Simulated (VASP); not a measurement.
NiO (space group Fm-3m): the measured cell of entry 4329323 of the Crystallography Open Database is

NiO has the cubic space group Fm-3m (No. 225), the rock salt structure, Pearson symbol cF8. Conventional cell: a = 4.179 Å, b = 4.179 Å, c = 4.179 Å, α = 90.00°, β = 90.00°, γ = 90.00°. O on 4b sees 6 Ni at 2.089 Å (octahedral). Ni on 4a is coordinated by 6 O at 2.089 Å (octahedral). (Neighbours: up to the widest gap in distance over summed covalent radii, below 1.35, at either atom; cation-cation and far metal-metal contacts left out.)
(The calculation used a cell of 2 atoms; values per cell refer to that cell.)

These are PBE GGA with D3 dispersion (Becke-Johnson damping), VASP's PBE PAW potentials (set 64) (plane waves; VASP 6.6.1) values and carry that method's errors. Settings: 520 eV cut-off, 17×17×17 Γ-centred mesh, tetrahedra with Blöchl corrections, potentials O Ni.

The calculation is for a static lattice at zero pressure; the measurement, whose temperature isn't given here, holds thermal and zero-point expansion. The entry's conditions were not checked, so it may have been measured under pressure.

The moments were started parallel, and the run ended as a ferromagnetic metal. Real NiO is an antiferromagnetic insulator, whose spin order doesn't fit in the 2-atom cell, so the computed cell is that of a state other than the measured one.

Problem. How far does the relaxed conventional cell lie from the measured one?

Solution. 
```
             measured  computed  difference
-----------  --------  --------  ----------
a (Å)           4.179     4.184      +0.1 %
V (Å³/atom)      9.12      9.15      +0.4 %
```

The structure comes from a measured NiO entry (Fm-3m) of the Crystallography Open Database, whose conditions weren't checked. It was relaxed first. Symmetry was kept, so distortions that lower it aren't found.
